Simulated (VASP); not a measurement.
Band gaps of TePb (space group Fm-3m) from VASP (PAW), without and with spin-orbit coupling. Semilocal levels are at their own relaxed cell, hybrids and mBJ at PBE's; 0.00 means no gap at that level.  Unless said otherwise, spin-orbit coupling is left out, though it shifts the bands of the heavy elements here.

The cell of the PBEsol run:

```
PbTe
1.0
    0.00000     3.22060     3.22060
    3.22060     0.00000     3.22060
    3.22060     3.22060     0.00000
Pb Te
1 1
Direct
  0.00000   0.00000   0.00000
  0.50000   0.50000   0.50000
```

```tsv
level	gap without SOC (eV)	gap with SOC (eV)	shift (eV)
PBEsol	0.65	?	?
```

What belongs in the gaps?

- PBEsol, gap with SOC (eV): 0.03
- PBEsol, shift (eV): -0.62

Both gaps are magnitudes, and the shift is their plain difference. Semilocal levels with spin-orbit coupling can invert the band edges of PbTe at L. The order wasn't checked here; if it is inverted, the band edges moved by more than the shift says.

Only levels that ran to the end are used. Left out are those held back, those with too coarse a band path, GW runs whose mesh misses a band edge, hybrids' fits of cells that aren't cubic and levels without matching references; a question may draw on a part of the rest.

The structure comes from a measured TePb entry (Fm-3m) of the Crystallography Open Database, whose conditions weren't checked. It was relaxed first. Symmetry was kept, so distortions that lower it aren't found.
